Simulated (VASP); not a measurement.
VASP runs on SiO2 (space group P4_2/mnm) share one base input (PBE0 hybrid, plane waves, VASP's PBE PAW potentials (set 64)) and change the settings named in each case.

File POSCAR:
```
SiO2
1
    4.2699990000     0.0000000000     0.0000000000
    0.0000000000     4.2699990000     0.0000000000
    0.0000000000     0.0000000000     2.7169230000
Si O
2 4
Direct
  0.5000000000   0.5000000000   0.5000000000
  0.0000000000   0.0000000000   0.0000000000
  0.6931600000   0.6931600000   0.0000000000
  0.3068400000   0.3068400000   0.0000000000
  0.8068400000   0.1931600000   0.5000000000
  0.1931600000   0.8068400000   0.5000000000
```

**INCAR**
```
! general
SYSTEM   = SiO2
PREC     = Accurate
ENCUT    = 400   ! plane-wave cut-off (eV)
LREAL    = .False.   ! projection in real space or not
LASPH    = .True.   ! aspherical one-centre terms
ISYM     = 3

! electronic loop
EDIFF    = 1E-6
NELM     = 100   ! most electronic steps
ALGO     = Normal   ! blocked Davidson

! smearing
ISMEAR   = 0   ! Gaussian
SIGMA    = 0.01

! functional
GGA      = PE
LHFCALC  = .True.
AEXX     = 0.25
HFRCUT   = -1
PRECFOCK = Fast

! ions
ISIF     = 2   ! forces and stress, cell fixed

! output
LWAVE    = .False.
LCHARG   = .False.
```

File KPOINTS:
```
Regular mesh
0
Gamma
 5 5 8
```

POTCAR, in this order: Si O (PBE.64 set). Program: vasp_std.

| change | E(σ→0) (eV/atom) | pressure (GPa) | largest force (eV/Å) |
|---|---|---|---|
| base run | -10.0713 | -25.96 | 0.358 |
| AEXX removed, HFRCUT removed, ISYM removed, LHFCALC removed, PRECFOCK removed | -7.7272 | … | … |
| HFRCUT removed, HFSCREEN = 0.2 | -9.5565 | -25.98 | 0.357 |
| KPOINTS 3×3×5 Γ-centred mesh | -10.0713 | -25.94 | 0.355 |
| KPOINTS 4×4×6 Γ-centred mesh | -10.0714 | -25.94 | 0.357 |
| KPOINTS 4×4×7 Γ-centred mesh | -10.0711 | -25.98 | 0.357 |
| ENCUT = 360 | -10.0893 | -37.75 | 0.383 |
| ENCUT = 280 | -10.2622 | -97.16 | 0.249 |
| KPOINTS 4×4×6 Γ-centred mesh shifted by (0.5, 0.5, 0.5) | -10.0716 | -25.93 | 0.356 |

The pressures aren't converged with the cutoff, as the ENCUT rows show: at 400 eV they still hold Pulay stress from the finite basis, besides the true stress of the cell.

Q: Some entries are withheld; supply them, as computed at the stated cutoff.

A: 
- AEXX removed, HFRCUT removed, ISYM removed, LHFCALC removed, PRECFOCK removed, pressure (GPa): -15.27
- AEXX removed, HFRCUT removed, ISYM removed, LHFCALC removed, PRECFOCK removed, largest force (eV/Å): 0.192

Energies of different potentials or functionals have different zeros.

Left out are runs that ran out of time, are held back, or changed the cell or the kind of run, fixed moments of cells without a moment, rows past the twelfth, gaps on odd meshes, pressures of charged cells and columns that move by less than the noise.

The structure comes from a computed database's SiO2 entry; how it stands against other phases isn't given here. The cell was not relaxed at this level, forces remain on its atoms, its lattice was scaled by up to 2.5 %.
